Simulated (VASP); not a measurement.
Consider the following.

```
CELL_PARAMETERS angstrom
      3.97514     0.00000     0.00000
      0.00000     3.97514     0.00000
      0.00000     0.00000     3.97514
ATOMIC_POSITIONS crystal
  Tl 0.00000 0.00000 0.00000
  Br 0.50000 0.50000 0.50000
```

The numbers are results of SCAN meta-GGA, VASP's PBE PAW potentials (set 64) (plane waves; VASP 6.6.1), not measurements. Settings: 400 eV cut-off, 9×9×9 Γ-centred mesh, Gaussian smearing of 0.010 eV, potentials Tl_d Br.

What does the run give for the energy per atom (σ→0)?

- energy per atom (σ→0): -46.740 eV/atom

The absolute energy has meaning only against runs of the same code, potentials and settings.

The structure comes from a measured TlBr entry (Pm-3m) of the Crystallography Open Database, whose conditions weren't checked. It was relaxed first.
